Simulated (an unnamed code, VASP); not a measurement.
# SnSeS (1T-SnSSe, 1 layer) in two plane-wave programs, part 2 of 2

One calculation is typed for both programs; each brings its own data sets. How far apart do they land? Of the first pair: The structure shown is the start of the unnamed-code relaxation below; VASP solves that cell, so the two are compared at the walk's first step.

VASP 6.6.1 and the unnamed code.

So far: Set-up; the unnamed code: relaxation, PBE; VASP: single point, PBE, start cell, pair 1.

## 3. VASP: single point, PBE, start cell, pair 1 (continued)

Level of this step: PBE; plane waves and PAW (Se, Sn_d, S) (VASP).

Numbers of over 12 decimals in the logs are rounded to 6 here.

Parts of OUTCAR (step 3):

```text
ion  position               nearest neighbor table
   1  0.667  0.333  0.440-   2 2.47   2 2.47   2 2.47
   2  0.000  0.000  0.508-   3 2.36   3 2.36   3 2.36   1 2.47   1 2.47   1 2.47
   3  0.333  0.667  0.560-   2 2.36   2 2.36   2 2.36

  LATTYP: Found a hexagonal cell.
 ALAT       =     3.7850000000
 C/A-ratio  =     4.5040610304

 Subroutine GETGRP returns: Found  6 space group operations
 (whereof  6 operations were pure point group operations)

The static configuration has the point symmetry C_3v.

 Found     19 irreducible k-points:

   k-points           NKPTS =     19   k-points in BZ     NKDIM =     19   number of bands    NBANDS=     19

   dimension x,y,z NGX =    28 NGY =   28 NGZ =  112
   dimension x,y,z NGXF=    56 NGYF=   56 NGZF=  224

   ENCUT  =  400.0 eV  29.40 Ry    5.42 a.u.   6.17  6.17 27.80*2*pi/ulx,y,z

   NELECT =      26.0000    total number of electrons

 k-points in reciprocal lattice and weights: Automatic mesh
   0.00000000  0.00000000  0.00000000       0.007
   0.08333333  0.00000000  0.00000000       0.042
   0.16666667 -0.00000000  0.00000000       0.042
   0.25000000  0.00000000  0.00000000       0.042
   0.33333333  0.00000000  0.00000000       0.042
   0.41666667 -0.00000000  0.00000000       0.042
   0.50000000  0.00000000  0.00000000       0.021
   0.08333333  0.08333333  0.00000000       0.042
   0.16666667  0.08333333  0.00000000       0.083
[...]
0.33333333  0.25000000  0.00000000       0.083
   0.33333333  0.33333333  0.00000000       0.014

 dipolmoment           0.000000      0.000000     -0.012126 electrons x Angstroem

 average (electrostatic) potential at core
       1 -59.7425       2-109.2786       3 -93.3229

 E-fermi :  -1.6031

 k-point     1 :       0.0000    0.0000    0.0000
  band No.  band energies     occupation
    ...
      9      -4.9337      2.00000
     10      -4.9337      2.00000
     11      -3.8183      2.00000
     12      -3.8183      2.00000
     13      -3.3336      2.00000
     14      -1.0328      0.00002
     15       0.7429      0.00000
     16       2.1259      0.00000
     17       2.1259      0.00000
     18       3.0044      0.00000
    ...

 k-point     2 :       0.0833    0.0000    0.0000
  band No.  band energies     occupation
    ...
      9      -5.5067      2.00000
     10      -5.2957      2.00000
     11      -4.0957      2.00000
     12      -3.5308      2.00000
     13      -2.9074      2.00000
     14      -0.5520      0.00000
     15       0.9419      0.00000
     16       1.9781      0.00000
     17       2.2952      0.00000
     18       3.1096      0.00000
    ...

 k-point     3 :       0.1667   -0.0000    0.0000
  band No.  band energies     occupation
    ...
      9      -6.0224      2.00000
     10      -5.9118      2.00000
     11      -4.4245      2.00000
     12      -3.1361      2.00000
     13      -2.5718      2.00000
     14       0.0509      0.00000
     15       1.1994      0.00000
     16       2.4502      0.00000
     17       2.8167      0.00000
     18       3.2305      0.00000
    ...

  Total       14.9881246     14.9881232     10.6432921      0.0000000      0.0000000     -0.0000000
  in kB      113.5338454    113.5338348     80.6220864      0.0000000      0.0000000     -0.0000000
  external PRESSURE =     102.5632555 kB  Pullay stress =       0.0000000 kB

  energy-cutoff  :      400.00
  volume of cell :      211.51
      direct lattice vectors                 reciprocal lattice vectors
     3.785000000  0.000000000  0.000000000     0.264200793  0.152536406  0.000000000
    -1.892500000  3.277906000  0.000000000     0.000000000  0.305072812  0.000000000
     0.000000000  0.000000000 17.047871000     0.000000000  0.000000000  0.058658351

 POSITION                                       TOTAL-FORCE (eV/Angst)
 -----------------------------------------------------------------------------------
      1.89250      1.09263      7.50000         0.000000     -0.000000     -5.250275
      0.00000      0.00000      8.65344         0.000000     -0.000000      0.089034
      0.00000      2.18527      9.54787        -0.000000      0.000000      5.161240
 -----------------------------------------------------------------------------------
    total drift:                               -0.000000     -0.000049      0.001611

  FREE ENERGIE OF THE ION-ELECTRON SYSTEM (eV)
  ---------------------------------------------------
  free  energy   TOTEN  =        -9.7770703030 eV

  energy  without entropy=       -9.7770700855  energy(sigma->0) =       -9.77707019

 vacuum level on the upper side and lower side of the slab         3.519         3.696

 total charge
# of ion       s       p       d       tot
------------------------------------------
    1        1.477   2.511   0.052   4.040
    2        1.035   1.326  10.297  12.658
    3        1.358   2.501   0.000   3.859
--------------------------------------------------
tot          3.870   6.338  10.349  20.558

[... 3 further parts left out ...]
```

## 4. Differences

Known differences besides the potentials themselves: the data sets hold 36 valence electrons in the unnamed code (on its default PAW (the set named soft_2) files) and 26 in VASP; the cutoff is 420 eV in the unnamed code and 400 eV in VASP. Total energies have different zeros and are not compared.

Forces (eV/Å; atoms numbered as in POSCAR):

```csv
atom,"unnamed code x, y, z","VASP x, y, z"
Se1,"0.000, 0.000, -5.232","0.000, 0.000, -5.250"
Sn2,"0.000, 0.000, 0.066","0.000, 0.000, 0.089"
S3,"0.000, 0.000, 5.166","0.000, 0.000, 5.161"
```

The forces differ by 9.8 meV/Å r.m.s., which is 0.4 % of the r.m.s. force of 2.454 eV/Å (both taken over all components). Where the cell holds vacuum, a pressure given here is an average over it and none of the material.

## 5. The unnamed code: relaxation, PBE

This run makes the geometry at which the two programs are then compared.

The structure compared here is the end of the unnamed-code relaxation.

This is the run of step 2 again, met here at its other cell.

## 6. VASP: single point, PBE, cell relaxed in part, pair 2

The same cell, functional, mesh and smearing now go to VASP, with its own data sets.

Input file INCAR:

```
SYSTEM = SnSeS
PREC = Accurate
ENCUT = 500
EDIFF = 1E-06
NELM = 120
ISMEAR = -1
SIGMA = 0.05
LREAL = .FALSE.
ALGO = Normal
GGA = PE
NBANDS = 19
LORBIT = 11
LWAVE = .FALSE.
LCHARG = .FALSE.
ISIF = 2
LDIPOL = .TRUE.
IDIPOL = 3
DIPOL = 0.5 0.5 0.503
LVHAR = .TRUE.
LASPH = .TRUE.
GGA_COMPAT = .FALSE.
EFERMI = MIDGAP
NELMDL = -8
```

Input file POSCAR:

```
SnSeS
1.0
    3.7861107371      0.0000000000      0.0000000000
   -1.8930553686      3.2788680799      0.0000000000
    0.0000000000      0.0000000000     17.0478710200
Se Sn S
1 1 1
Direct
    0.6666666667      0.3333333333      0.4108836049
    0.0000000000      0.0000000000      0.5056255618
    0.3333333333      0.6666666667      0.5910875776
```

Input file KPOINTS:

```
Automatic mesh
0
Gamma
12 12 1
0 0 0
```

Potentials, in the order of the species: Se, Sn_d and S (PBE family, release 64).

Started as:

```console
> mpirun -np 1 vasp_std
```

Output:

```text
[... set-up lines as in an earlier step ...]
 entering main loop
       N       E                     dE             d eps       ncg     rms          rms(c)
DAV:   1     0.196821560914E+03    0.19682E+03   -0.11097E+04   746   0.113E+03
DAV:   2     0.966504347872E+01   -0.18716E+03   -0.18190E+03   925   0.260E+02
DAV:   3    -0.122164989280E+02   -0.21882E+02   -0.21773E+02   917   0.104E+02
DAV:   4    -0.128875352287E+02   -0.67104E+00   -0.67035E+00   940   0.214E+01
[...]
DAV:  22    -0.124970337247E+02   -0.25900E-05   -0.49042E-08   746   0.116E-03    0.106E-03
DAV:  23    -0.124970368606E+02   -0.31358E-05   -0.11983E-07   713   0.134E-03    0.791E-04
DAV:  24    -0.124970375919E+02   -0.73137E-06   -0.10648E-08   691   0.503E-04
   1 F= -.12497038E+02 E0= -.12497035E+02  d E =-.576563E-05
```

From OUTCAR (step 6):

```text
  Total       -0.0226367     -0.0226367      0.0034126      0.0000000     -0.0000000      0.0000000
  in kB       -0.1713707     -0.1713707      0.0258349      0.0000000     -0.0000000      0.0000000
  external PRESSURE =      -0.1056355 kB  Pullay stress =       0.0000000 kB

 POSITION                                       TOTAL-FORCE (eV/Angst)
 -----------------------------------------------------------------------------------
      1.89306      1.09296      7.00469         0.000000     -0.000000     -0.009882
      0.00000      0.00000      8.61984        -0.000000      0.000000      0.006203
     -0.00000      2.18591     10.07678        -0.000000      0.000000      0.003679
 -----------------------------------------------------------------------------------
    total drift:                               -0.000000      0.000000      0.000171

  FREE ENERGIE OF THE ION-ELECTRON SYSTEM (eV)
  ---------------------------------------------------
  free  energy   TOTEN  =       -12.4970375919 eV

  energy  without entropy=      -12.4970318263  energy(sigma->0) =      -12.49703471

[... 1 part as in an earlier step ...]

[... 2 further parts left out ...]
[key lines of the parts left out:]
E-fermi :  -2.0746
```

## 7. Side by side

What differs besides the data sets and the points named for the pairs above, as far as they apply: the data sets hold 36 valence electrons in the unnamed code (on its default PAW (the set named soft_2) files) and 26 in VASP; the cutoff is 420 eV in the unnamed code and 500 eV in VASP; the unnamed code's pressure holds a Pulay correction, VASP's none. Total energies have different zeros and are not compared.

The two programs side by side:

| quantity | unnamed code | VASP | difference |
| --- | --- | --- | --- |
| pressure (GPa) | 0.00 | -0.01 | +0.01 |
| gap on the k mesh (eV) | 0.968 | 0.963 | +0.004 |

The largest component of a force difference here is 11 meV/Å. A gap on the mesh is an upper bound, since the band edges may lie between its points. Where the cell holds vacuum, a pressure given here is an average over it and none of the material.

## 8. Outcome

```json
{
 "r.m.s. force difference (single point, PBE, start cell, pair 1)": "0.40 % of the r.m.s. force",
 "difference in gap on the k mesh (single point, PBE, cell relaxed in part, pair 2)": "0.0043 eV"
}
```

What this shows: The r.m.s. force difference is 0.40 % of the r.m.s. force (single point, PBE, start cell, pair 1), within the 3 % picked in this series as the mark of a large difference. The data sets hold unlike numbers of valence electrons (36 in the unnamed code and 26 in VASP), so part of the differences may come from the potentials. Such differences can come from data sets, numerical settings and the points named under the comparisons, not from the functional's error against experiment.

[Lines on the potential files, build, host, timing and source positions are cut from VASP's logs without a mark.]

[Logs are printed without paths, hosts, clocks, repeated set-up lines and the standing remarks that a program may print on its own settings, such as how far it seeks lower states.]

[Hosts, paths, dates, database ids (printed as entryN), source tags and the programs' standing remarks are cut or masked in the printed files.]

[VASP runs that did not converge can be left out without a line of their own.]
